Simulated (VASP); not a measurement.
Level of theory: r2SCAN meta-GGA, VASP's PBE PAW potentials (set 64) (plane waves; VASP).

VASP ran on this input.

INCAR:
```
# general
SYSTEM  = GeSe
PREC    = Accurate
ENCUT   = 400
LREAL   = .False.
LASPH   = .True.   # aspherical one-centre terms

# electronic loop
EDIFF   = 1E-7   # SCF stop (eV)
NELM    = 100   # most electronic steps
ALGO    = Normal   # blocked Davidson
LMAXMIX = 4
LMIXTAU = .True.

# smearing
ISMEAR  = -5   # tetrahedra, Bloechl

# functional
METAGGA = R2SCAN

# ions
ISIF    = 2

# output
LWAVE   = .False.
LCHARG  = .False.
LORBIT  = 11
NEDOS   = 601   # DOS grid

# other
LEFG    = .True.
```

File POSCAR:
```
GeSe
1
   11.1921498683     0.0000000000     0.0000000000
    0.0000000000     3.8186748557     0.0000000000
    0.0000000000     0.0000000000     4.5892703013
Ge Se
4 4
Direct
  0.1287022687   0.2500000000   0.1199596907
  0.3712977313   0.7500000000   0.6199596907
  0.8712977313   0.7500000000   0.8800403093
  0.6287022687   0.2500000000   0.3800403093
  0.8506066023   0.2500000000   0.5099746699
  0.6493933977   0.7500000000   0.0099746699
  0.1493933977   0.7500000000   0.4900253301
  0.3506066023   0.2500000000   0.9900253301
```

**KPOINTS**
```
kpoints
0
Gamma
  3 7 6
0 0 0
```

**KPOINTS_OPT**
```
k-points along high-symmetry lines
5
Line-mode
Reciprocal
  0.000000   0.000000   0.000000 ! GAMMA
  0.500000   0.000000   0.000000 ! X

  0.500000   0.000000   0.000000 ! X
  0.500000   0.500000   0.000000 ! S

  0.500000   0.500000   0.000000 ! S
  0.000000   0.500000   0.000000 ! Y

  0.000000   0.500000   0.000000 ! Y
  0.000000   0.000000   0.000000 ! GAMMA

  0.000000   0.000000   0.000000 ! GAMMA
  0.000000   0.000000   0.500000 ! Z

  0.000000   0.000000   0.500000 ! Z
  0.500000   0.000000   0.500000 ! U

  0.500000   0.000000   0.500000 ! U
  0.500000   0.500000   0.500000 ! R

  0.500000   0.500000   0.500000 ! R
  0.000000   0.500000   0.500000 ! T

  0.000000   0.500000   0.500000 ! T
  0.000000   0.000000   0.500000 ! Z

  0.500000   0.000000   0.000000 ! X
  0.500000   0.000000   0.500000 ! U

  0.000000   0.500000   0.000000 ! Y
  0.000000   0.500000   0.500000 ! T

  0.500000   0.500000   0.000000 ! S
  0.500000   0.500000   0.500000 ! R
```

POTCAR, in this order: Ge_d Se (PBE.64 set). Program: vasp_std.

Problem. Predict the energy per atom (σ→0), band gap (over mesh and band path).

Solution. 
- energy per atom (σ→0): -14.291 eV/atom
- band gap (over mesh and band path): 1.13 eV

**OSZICAR**
```
...
DAV:  19    -0.114324876857E+03   -0.12769E-04   -0.39027E-06  2800   0.110E-02    0.107E-03
DAV:  20    -0.114324878076E+03   -0.12193E-05   -0.11171E-06  2904   0.825E-03    0.677E-04
DAV:  21    -0.114324878440E+03   -0.36374E-06   -0.46749E-07  2800   0.438E-03    0.483E-04
DAV:  22    -0.114324878575E+03   -0.13470E-06   -0.20641E-07  2504   0.235E-03    0.169E-04
DAV:  23    -0.114324878583E+03   -0.77853E-08   -0.10367E-08  1832   0.844E-04
   1 F= -.11432488E+03 E0= -.11432488E+03  d E =0.000000E+00
       N       E                     dE             ncg
       N       E                     dE             ncg
```

The structure was generated: GeSe was put into the GeS type (Pnma), which is its known phase at ambient conditions. It was relaxed first.
